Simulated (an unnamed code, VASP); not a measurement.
# Ti (dimer Ti chain) in two plane-wave programs, part 2 of 2

Aim: how closely do two programs agree when they are given the same cell, functional and k mesh? Of the first pair: The structure shown is the start of the unnamed-code relaxation below; VASP solves that cell, so the two are compared at the walk's first step.

VASP 6.6.1 and the unnamed code.

So far. Step 5 (unnamed code: relaxation, PBE): This is the run of step 2 again, met here at its other cell. Step 7 (Comparison): The forces differ by 603 meV/Å r.m.s., where the r.m.s. force is 0.002 eV/Å in the unnamed code and 0.606 eV/Å in VASP: the atoms lie near their places of rest in the unnamed code, so a percentage would say little (all taken over all components).

### Step 8. The unnamed code: relaxation, PBE

Level of this step: the unnamed code beside VASP: Kohn-Sham DFT, plane waves, PBE (unnamed code).

This run makes the geometry at which the two programs are then compared. The cell compared in this pair holds 273.94 Å³, against 274.61 Å³ for the pair before.

The structure compared here is the end of the unnamed-code relaxation.

input.yaml reads:

```yaml
crystal:
  lattice:
    - [7.5, 0.0, 0.0]
    - [0.0, 7.5, 0.0]
    - [0.0, 0.0, 6.08]
  atoms:
    - { symbol: Ti, position: [0.5, 0.5, 0.0], spin: 2.0 }
    - { symbol: Ti, position: [0.5, 0.5, 0.45], spin: 2.0 }
magnetization:
  spin_polarized: true
kpoints:
  mp_grid: { grid: [1, 1, 14] }
scf:
  occupations: { method: fermi_dirac, width: 0.05 }
hamiltonian:
  xc: pbe
relax:
  cell: { fix: [a, b, alpha, beta, gamma] }
  max_steps: 60
```

Command:

```bash
$ dft run input.yaml --threads 4 --pin off --max-ram 8192MiB --backend cpu --events-out ev --progress --plain --runs-dir out
```

Numbers of over 12 decimals in the logs are rounded to 6 here.

Log:

```text
[...]
Crystal: 2 atoms, lattice volume = 342.000 Å³
Basis set: ecut = 420 eV, 6669 PW (Γ), exchange–correlation on 108×108×90 points (8 copies of the dense FFT grid, shifted against one another)
Bands: 18, of which v1, the nominal top of the filled ones, is band 12 counted from 1 (11 counted from 0)
Symmetry: 16 space group operations
[...]
0.000000      -0.388641       0.000000
        0.000000       0.000000       0.013298
  P = ⅓ Tr σ = -0.2547 GPa (-2.547 kbar)
--- Relaxed structure (8 steps of the walk, 7 accepted, 1 SCFs on fresh bases) ---
[...]
cell:  # Å, volume = 273.9396 Å³
    - [7.5, 0.0, 0.0]
    - [0.0, 7.5, 0.0]
    - [0.0, 0.0, 4.870037]
  atoms:
    - { symbol: Ti, position: [0.5, 0.5, 0.030073] }
    - { symbol: Ti, position: [0.5, 0.5, 0.419927] }
[key lines of the parts left out:]
SCF converged after 10 iterations
Magnetization: 0.6296 μB (12.3148 up, 11.6852 down)
Free energy (F): -4992.892786 eV
Fermi energy:    -1.357383 eV
```

Elapsed: 48 s, on 4 threads of AMD EPYC 9R14 (Zen 4), shared host.

### Step 9. VASP: single point, PBE, cell relaxed in part, pair 3

The same cell, functional, mesh and smearing now go to VASP, with its own data sets.

INCAR reads:

```
SYSTEM = Ti
PREC = Accurate
ENCUT = 500
EDIFF = 1E-06
NELM = 200
ISMEAR = -1
SIGMA = 0.05
LREAL = .FALSE.
ALGO = Normal
GGA = PE
NBANDS = 20
ISPIN = 2
MAGMOM = 0.11 0.11
LASPH = .TRUE.
LMAXMIX = 4
LORBIT = 11
LWAVE = .FALSE.
LCHARG = .FALSE.
ISIF = 2
GGA_COMPAT = .FALSE.
KPAR = 2
```

POSCAR reads:

```
Ti
1.0
    7.5000000000      0.0000000000      0.0000000000
    0.0000000000      7.5000000000      0.0000000000
    0.0000000000      0.0000000000      4.8700366649
Ti
2
Direct
    0.5000000000      0.5000000000      0.0300732173
    0.5000000000      0.5000000000      0.4199267827
```

KPOINTS reads:

```
Automatic mesh
0
Gamma
1 1 14
0 0 0
```

The projector-augmented-wave data sets are Ti_sv (PBE family, release 64).

Command:

```bash
$ mpirun -np 2 vasp_std
```

Log:

```text
[... set-up lines as in an earlier step ...]
 entering main loop
       N       E                     dE             d eps       ncg     rms          rms(c)
DAV:   1     0.177644307773E+03    0.17764E+03   -0.12206E+04   880   0.906E+02
DAV:   2     0.179811111697E+02   -0.15966E+03   -0.15602E+03   736   0.282E+02
DAV:   3    -0.782378060787E+01   -0.25805E+02   -0.25215E+02  1220   0.860E+01
DAV:   4    -0.104414965615E+02   -0.26177E+01   -0.25532E+01   848   0.273E+01
[...]
DAV:  29    -0.907284658174E+01   -0.46353E-05   -0.14088E-05   520   0.215E-02    0.258E-03
DAV:  30    -0.907284788909E+01   -0.13074E-05   -0.10537E-05   636   0.109E-02    0.597E-04
DAV:  31    -0.907284792526E+01   -0.36172E-07   -0.87142E-07   576   0.413E-03
   1 F= -.90728479E+01 E0= -.90472064E+01  d E =-.512830E-01  mag=     0.1411
```

Hardware: 2 MPI ranks of Intel Xeon Platinum 8488C (Sapphire Rapids), shared host.

OUTCAR, selected parts (step 9):

```text
  Total       -0.6726231     -0.6726231      2.1103725      0.0000000      0.0000000      0.0000000
  in kB       -3.9339388     -3.9339388     12.3428357      0.0000000      0.0000000      0.0000000
  external PRESSURE =       1.4916527 kB  Pullay stress =       0.0000000 kB

 POSITION                                       TOTAL-FORCE (eV/Angst)
 -----------------------------------------------------------------------------------
      3.75000      3.75000      0.14646         0.000000      0.000000     -1.130006
      3.75000      3.75000      2.04506         0.000000     -0.000000      1.130006
 -----------------------------------------------------------------------------------
    total drift:                                0.000000      0.000000      0.000041

  FREE ENERGIE OF THE ION-ELECTRON SYSTEM (eV)
  ---------------------------------------------------
  free  energy   TOTEN  =        -9.0728479253 eV

  energy  without entropy=       -9.0215649653  energy(sigma->0) =       -9.04720645

 magnetization (x)
# of ion       s       p       d       tot
------------------------------------------
    1        0.008   0.005  -0.009   0.004
    2        0.008   0.005  -0.009   0.004
--------------------------------------------------
tot          0.017   0.010  -0.018   0.009

[... 3 further parts left out ...]
[key lines of the parts left out:]
E-fermi :  -1.9732
```

### Step 10. Comparison

What differs besides the data sets and the points named for the pairs above, as far as they apply: VASP starts from the moments at which the unnamed code ended; site moments are counted in spheres of each program's own size. Total energies have different zeros and are not compared.

Both answers:

```tsv
quantity	unnamed code	VASP	difference
pressure (GPa)	-0.25	0.15	-0.40
total moment (μB)	0.63	0.14	+0.49
moment on Ti1 (μB)	0.11	0.00	+0.10
moment on Ti2 (μB)	0.11	0.00	+0.10
```

Forces (eV/Å; atoms numbered as in POSCAR):

```tsv
atom	unnamed code x, y, z	VASP x, y, z
Ti1	0.000, 0.000, -0.004	0.000, 0.000, -1.130
Ti2	0.000, 0.000, 0.004	0.000, 0.000, 1.130
```

The forces differ by 650 meV/Å r.m.s., where the r.m.s. force is 0.002 eV/Å in the unnamed code and 0.652 eV/Å in VASP: the atoms lie near their places of rest in the unnamed code, so a percentage would say little (all taken over all components).

### Step 11. Results

```json
{
  "r.m.s. force difference (single point, PBE, start cell, pair 1)": "1.9 % of the r.m.s. force",
  "r.m.s. force difference (single point, PBE, cell relaxed in part, pair 2)": "100 % of the r.m.s. force",
  "r.m.s. force difference (single point, PBE, cell relaxed in part, pair 3)": "100 % of the r.m.s. force"
}
```

In words: The r.m.s. force difference is 100 % of the r.m.s. force (single point, PBE, cell relaxed in part, pair 3), beyond the 3 % picked in this series as the mark of a large difference. What causes the difference of the single point, PBE, cell relaxed in part, pair 2 pair stays open here. The single point, PBE, cell relaxed in part, pair 3 pair compares unlike magnetic states, so its differences don't measure the programs. What causes the difference of the single point, PBE, cell relaxed in part, pair 3 pair stays open here. 2 further pairs of this series are not shown here. Such differences can come from data sets, numerical settings and the points named under the comparisons, not from the functional's error against experiment.

[Lines on the potential files, build, host, timing and source positions are cut from VASP's logs without a mark.]

[Logs are printed without paths, hosts, clocks, repeated set-up lines and the standing remarks that a program may print on its own settings, such as how far it seeks lower states.]

[Hosts, paths, dates, database ids (printed as entryN), source tags and the programs' standing remarks are cut or masked in the printed files.]

[VASP runs that did not converge can be left out without a line of their own.]
